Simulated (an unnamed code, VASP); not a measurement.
## IrS in VASP and in the unnamed code

```
Ir S
1.0
     0.00000    2.67211    2.67211
     2.67211    0.00000    2.67211
     2.67211    2.67211    0.00000
Ir S
1 1
Direct
  0.00000 0.00000 0.00000
  0.50000 0.50000 0.50000
```

The cell was built by a generator and needn't be a form met in nature.

Alike in both runs: task single point; functional HSE(alpha, omega); k mesh 5 × 5 × 5; occupations fermi-dirac, width 0.05 eV; no spin polarisation.

|  | VASP | unnamed code |
| --- | --- | --- |
| version | VASP 6.6.1 | unnamed code |
| potentials or method | VASP PAW PBE potentials, release 64 (Ir, S) | unnamed-code PAW |
| plane-wave cutoff (eV) | 520 | 420 |
| valence electrons in the cell | 15 | 23 |

The unnamed code gave:

```
gap on the k mesh at the Fermi level (eV) : none
pressure (GPa)                            : -25.3
```

Problem. Estimate VASP's values.

Solution. gap on the k mesh at the Fermi level (eV): none; pressure (GPa): -25.1.

A gap of «none» marks a metal or a gap that the smearing closes. The functional is the same, so the differences come from potentials, cutoffs and numerics. The two sets of potentials don't hold the same shells in valence.

Caveats: the k mesh is coarse (spacing up to 0.41 Å⁻¹), so the values aren't converged, least of all with exact exchange; the PAW data sets were made with another functional, which shifts forces and pressure a little (VASP); the PAW data sets come from PBE, with cores solved anew for the run's functional, which leaves a small shift of forces and pressure (unnamed code); the thresholds are loose for stress (unnamed code). The runs have no spin-orbit coupling, so splittings on Ir are missing.

Cost of the runs:

- unnamed code: 7.2 s of wall time on 1 NVIDIA H100 GPU, with 2 threads of an AMD EPYC 7R13 (Zen 3).

Each time is that of a single run on a host shared with other jobs, which can slow it. A time includes anything else that the run computed. The unnamed code was a development build. These times show the scale of the cost.
